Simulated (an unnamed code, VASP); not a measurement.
# PtSe2: VASP beside the unnamed code, part 2 of 2

Wanted: the spread between two codes on one cell, functional and k mesh. The structure shown is the start of the unnamed-code relaxation below; VASP solves that cell, so the two are compared at the walk's first step.

VASP 6.6.1 and the unnamed code.

So far. Step 3 (VASP: single point, PBE, start cell, pair 1): The run ends at a pressure of 0.19 GPa, with forces up to 0.13 eV/Å.

### Step 6. VASP: single point, PBE, start cell, pair 2

Level of this step: PBE; plane waves and PAW (Pt, Se) (VASP).

The same cell, functional, mesh and smearing now go to VASP, with its own data sets.

Input file INCAR:

```
SYSTEM = PtSe2
PREC = Accurate
ENCUT = 400
EDIFF = 1E-06
NELM = 120
ISMEAR = 1
SIGMA = 0.2
LREAL = .FALSE.
ALGO = Normal
GGA = PE
NBANDS = 17
LASPH = .TRUE.
LORBIT = 11
LWAVE = .FALSE.
LCHARG = .FALSE.
ISIF = 2
LDIPOL = .TRUE.
IDIPOL = 3
DIPOL = 0.5 0.5 0.328
LVHAR = .TRUE.
GGA_COMPAT = .FALSE.
NELMDL = -8
KPAR = 2
```

Input file POSCAR:

```
PtSe2
1.0
    3.5265827076      0.0000000000      0.0000000000
   -1.7632913538      3.1485672303      0.0000000000
    0.0000000000      0.0000000000     30.4600000000
Pt Se
1 2
Direct
    0.3367511069      0.6735022138      0.3282994091
    0.6649577290      0.3299154581      0.3773650034
    0.6649577290      0.3299154581      0.2792338149
```

Input file KPOINTS:

```
Automatic mesh
0
Gamma
15 15 1
0 0 0
```

The projector-augmented-wave data sets are Pt and Se (PBE family, release 64).

Command:

```console
$ mpirun -np 2 vasp_std
```

Numbers of over 12 decimals in the logs are rounded to 6 here.

Log:

```text
[... set-up lines as in an earlier step ...]
 entering main loop
       N       E                     dE             d eps       ncg     rms          rms(c)
DAV:   1     0.161841592951E+03    0.16184E+03   -0.60358E+03  2176   0.740E+02
DAV:   2     0.458474248691E+01   -0.15726E+03   -0.14863E+03  3594   0.150E+02
DAV:   3    -0.131762014846E+02   -0.17761E+02   -0.17552E+02  2673   0.645E+01
DAV:   4    -0.134996960977E+02   -0.32349E+00   -0.32101E+00  2883   0.999E+00
[...]
DAV:  22    -0.129182919698E+02   -0.21018E-05   -0.61922E-08  2100   0.127E-03    0.193E-04
DAV:  23    -0.129182931773E+02   -0.12075E-05   -0.37161E-08  2188   0.419E-04    0.146E-04
DAV:  24    -0.129182937261E+02   -0.54884E-06   -0.11130E-08  2247   0.286E-04
   1 F= -.12918294E+02 E0= -.12919549E+02  d E =0.376573E-02
```

Parts of OUTCAR (step 6):

```text
  Total        1.2123418      0.5519403      0.3303008      0.0000000      0.0000000      0.0000000
  in kB        5.7429985      2.6146029      1.5646718      0.0000000      0.0000000      0.0000000
  external PRESSURE =       3.3074244 kB  Pullay stress =       0.0000000 kB

 POSITION                                       TOTAL-FORCE (eV/Angst)
 -----------------------------------------------------------------------------------
      0.00000      2.12057     10.00000         0.000000      0.068165      0.000000
      1.76329      1.03876     11.49454        -0.000000     -0.034082      0.119850
      1.76329      1.03876      8.50546        -0.000000     -0.034082     -0.119850
 -----------------------------------------------------------------------------------
    total drift:                                0.000000      0.000025      0.000010

  FREE ENERGIE OF THE ION-ELECTRON SYSTEM (eV)
  ---------------------------------------------------
  free  energy   TOTEN  =       -12.9182937261 eV

  energy  without entropy=      -12.9220594559  energy(sigma->0) =      -12.91954897

[... 1 part as in an earlier step ...]

[... 2 further parts left out ...]
[key lines of the parts left out:]
E-fermi :  -2.7230
```

The run ends at a pressure of 0.33 GPa, with forces up to 0.12 eV/Å.

### Step 7. Side by side

What differs besides the data sets and the points named for the pairs above, as far as they apply: the data sets hold 50 valence electrons in the unnamed code (on its PAW soft_1 files) and 22 in VASP. Total energies have different zeros and are not compared.

Forces (eV/Å; atoms numbered as in POSCAR):

```tsv
atom	unnamed code x, y, z	VASP x, y, z
Pt1	0.000, 0.069, 0.000	0.000, 0.068, 0.000
Se2	0.000, -0.035, 0.117	0.000, -0.034, 0.120
Se3	0.000, -0.035, -0.117	0.000, -0.034, -0.120
```

The forces differ by 1.3 meV/Å r.m.s., which is 2.1 % of the r.m.s. force of 0.063 eV/Å (both taken over all components). Where the cell holds vacuum, a pressure given here is an average over it and none of the material.

### Step 8. The unnamed code: relaxation, PBE

The two programs are compared at the cell with which this relaxation starts, whose forces are those of its first step.

The structure compared here is the start of the unnamed-code relaxation; VASP solves that cell, so the two are compared at the walk's first step.

Input file input.yaml:

```yaml
crystal:
  lattice:
    - [3.6356522759, 0.0, 0.0]
    - [-1.817826138, 3.0541102134, 0.0]
    - [0.0, 0.0, 30.46]
  atoms:
    - { symbol: Pt, position: [0.3301299384, 0.6602598768, 0.3282994091] }
    - { symbol: Se, position: [0.6682683641, 0.3365367282, 0.3773639533] }
    - { symbol: Se, position: [0.6682683641, 0.3365367282, 0.2792348648] }
  periodic: [true, true, false]
kpoints:
  mp_grid: { grid: [15, 15, 1] }
hamiltonian:
  xc: pbe
  pseudopotentials: { kind: paw, paw: { folder: soft_1 } }
scf:
  occupations: { method: methfessel_paxton, width: 0.2 }
output:
  forces: true
  stress: true
  eigenvalues: true
relax:
  adjacent_minimum: "off"
  f_tol: 0.001
  max_steps: 60
```

Command:

```console
$ dft run input.yaml --threads 4 --pin off --max-ram 16384MiB --backend cpu --events-out ev --progress --plain --runs-dir out
```

Log:

```text
[...]
Crystal: 3 atoms, lattice volume = 338.218 Å³
Basis set: ecut = 420 eV, 6505 PW (Γ), exchange–correlation on 50×48×432 points (8 copies of the dense FFT grid, shifted against one another)
Bands: 30, of which v1, the nominal top of the filled ones, is band 25 counted from 1 (24 counted from 0)
Symmetry: 4 space group operations
[...]
F+E_penalty+E_count = -23462.69315957 eV   max|allowed force component| = 4.672e-5 eV/Å
  cell:  # Å, volume = 338.2182 Å³
    - [3.6356522759, 2.976031909130659e-11, 0.0]
    - [-1.817826137975, 3.054110, 0.0]
    - [0.0, 0.0, 30.46]
  atoms:
    - { symbol: Pt, position: [0.328794, 0.657588, 0.328299] }
    - { symbol: Se, position: [0.668936, 0.337873, 0.377704] }
    - { symbol: Se, position: [0.668936, 0.337873, 0.278894] }
[key lines of the parts left out:]
SCF converged after 4 iterations
Free energy (F): -23462.693160 eV
Fermi energy:    -4.732326 eV
P = ½ c Tr σ = 0.9451 N/m
```

Run time: 86 s. Hardware: 4 threads of Arm Neoverse V1, shared host; peak memory 1 GiB.

### Step 9. VASP: single point, PBE, start cell, pair 3

The same cell, functional, mesh and smearing now go to VASP, with its own data sets.

INCAR is that of step 6.

Input file POSCAR:

```
PtSe2
1.0
    3.6356522759      0.0000000000      0.0000000000
   -1.8178261380      3.0541102134      0.0000000000
    0.0000000000      0.0000000000     30.4600000000
Pt Se
1 2
Direct
    0.3301298675      0.6602597349      0.3282994091
    0.6682683218      0.3365366435      0.3773639528
    0.6682683218      0.3365366435      0.2792348655
```

KPOINTS is that of step 6.

Command:

```console
$ mpirun -np 2 vasp_std
```

Log:

```text
[... set-up lines as in an earlier step ...]
 entering main loop
       N       E                     dE             d eps       ncg     rms          rms(c)
DAV:   1     0.161585401041E+03    0.16159E+03   -0.60324E+03  2176   0.740E+02
DAV:   2     0.432128868599E+01   -0.15726E+03   -0.14937E+03  3684   0.149E+02
DAV:   3    -0.132002073739E+02   -0.17521E+02   -0.17305E+02  2687   0.640E+01
DAV:   4    -0.134995077904E+02   -0.29930E+00   -0.29781E+00  2881   0.977E+00
[...]
DAV:  22    -0.129177502639E+02   -0.20678E-05   -0.59163E-08  2112   0.125E-03    0.196E-04
DAV:  23    -0.129177515229E+02   -0.12590E-05   -0.39606E-08  2163   0.421E-04    0.141E-04
DAV:  24    -0.129177520733E+02   -0.55041E-06   -0.11339E-08  2233   0.272E-04
   1 F= -.12917752E+02 E0= -.12919206E+02  d E =0.436125E-02
```

Parts of OUTCAR (step 9):

```text
  Total        0.5113977      1.2550562      0.3325631     -0.0000000      0.0000000      0.0000000
  in kB        2.4225481      5.9453418      1.5753885     -0.0000000      0.0000000      0.0000000
  external PRESSURE =       3.3144261 kB  Pullay stress =       0.0000000 kB

 POSITION                                       TOTAL-FORCE (eV/Angst)
 -----------------------------------------------------------------------------------
      0.00000      2.01651     10.00000         0.000000     -0.066080     -0.000000
      1.81783      1.02782     11.49451        -0.000000      0.033040      0.120631
      1.81783      1.02782      8.50549        -0.000000      0.033040     -0.120631
 -----------------------------------------------------------------------------------
    total drift:                                0.000000     -0.000239      0.000017

  FREE ENERGIE OF THE ION-ELECTRON SYSTEM (eV)
  ---------------------------------------------------
  free  energy   TOTEN  =       -12.9177520733 eV

  energy  without entropy=      -12.9221133197  energy(sigma->0) =      -12.91920582

[... 1 part as in an earlier step ...]

[... 2 further parts left out ...]
[key lines of the parts left out:]
E-fermi :  -2.7231
```

The run ends at a pressure of 0.33 GPa, with forces up to 0.13 eV/Å.

### Step 10. Side by side

What differs besides the data sets and the points named for the pairs above, as far as they apply: the data sets hold 50 valence electrons in the unnamed code (on its PAW soft_1 files) and 22 in VASP. Total energies have different zeros and are not compared.

Forces (eV/Å; atoms numbered as in POSCAR):

```tsv
atom	unnamed code x, y, z	VASP x, y, z
Pt1	0.000, -0.067, 0.000	0.000, -0.066, 0.000
Se2	0.000, 0.033, 0.118	0.000, 0.033, 0.121
Se3	0.000, 0.033, -0.118	0.000, 0.033, -0.121
```

The forces differ by 1.2 meV/Å r.m.s., which is 2.0 % of the r.m.s. force of 0.063 eV/Å (both taken over all components). Where the cell holds vacuum, a pressure given here is an average over it and none of the material.

### Step 11. Results

| Item | Value |
| --- | --- |
| r.m.s. force difference (single point, PBE, start cell, pair 1) | 1.2 meV/Å |
| r.m.s. force difference (single point, PBE, start cell, pair 2) | 1.3 meV/Å |
| r.m.s. force difference (single point, PBE, start cell, pair 3) | 1.2 meV/Å |

What this shows: The r.m.s. force difference is 1.3 meV/Å (single point, PBE, start cell, pair 2), within the 12 meV/Å picked in this series as the mark of a large difference. The data sets hold unlike numbers of valence electrons (50 in the unnamed code and 22 in VASP), so part of the differences may come from the potentials. 5 further pairs of this series are not shown here. Such differences can come from data sets, numerical settings and the points named under the comparisons, not from the functional's error against experiment.

[Lines on the potential files, build, host, timing and source positions are cut from VASP's logs without a mark.]

[Logs are printed without paths, hosts, clocks, repeated set-up lines and the standing remarks that a program may print on its own settings, such as how far it seeks lower states.]

[Hosts, paths, dates, database ids (printed as entryN), source tags and the programs' standing remarks are cut or masked in the printed files.]

[VASP runs that did not converge can be left out without a line of their own.]
